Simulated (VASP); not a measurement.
Given:

```
CELL_PARAMETERS angstrom
      4.23008     0.00000     0.00000
     -2.11504     3.66336     0.00000
      0.00000     0.00000    22.88500
ATOMIC_POSITIONS crystal
  Cd 0.00000 0.00000 0.46237
  Cd 0.00000 0.00000 0.78152
  I  0.33333 0.66667 0.21848
  I  0.66667 0.33333 0.38712
  I  0.33333 0.66667 0.53762
  I  0.66667 0.33333 0.70627
```

These are PBE GGA, VASP's PBE PAW potentials (set 64) (plane waves; VASP) values and carry that method's errors. Settings: 300 eV cut-off, 7×7×1 Γ-centred mesh, Gaussian smearing of 0.27 eV, potentials Cd I.

The cell holds a wide vacuum, so values per volume refer to the whole cell.

Give the energies of bands 16 to 29 at the high-symmetry points, in eV from the Fermi level.

| band | Γ | M | K |
|---|---|---|---|
| 16 | -3.88 | -4.42 | -4.26 |
| 17 | -1.62 | -3.50 | -3.46 |
| 18 | -1.61 | -2.95 | -3.03 |
| 19 | -1.61 | -2.27 | -2.88 |
| 20 | -0.90 | -2.15 | -2.67 |
| 21 | -0.90 | -1.92 | -2.63 |
| 22 | -0.72 | -1.69 | -1.31 |
| 23 | -0.53 | -1.04 | -1.27 |
| 24 | -0.53 | -0.78 | -1.13 |
| 25 | -0.39 | -0.35 | -0.95 |
| 26 | 0.40 | -0.08 | -0.26 |
| 27 | 0.40 | -0.04 | 0.26 |
| 28 | 2.42 | 1.89 | 2.54 |
| 29 | 2.87 | 2.51 | 2.68 |

It has no gap at this level: it comes out as a metal or semimetal.

The cell is a sheet with vacuum, built from a database entry that may be metastable or hypothetical.
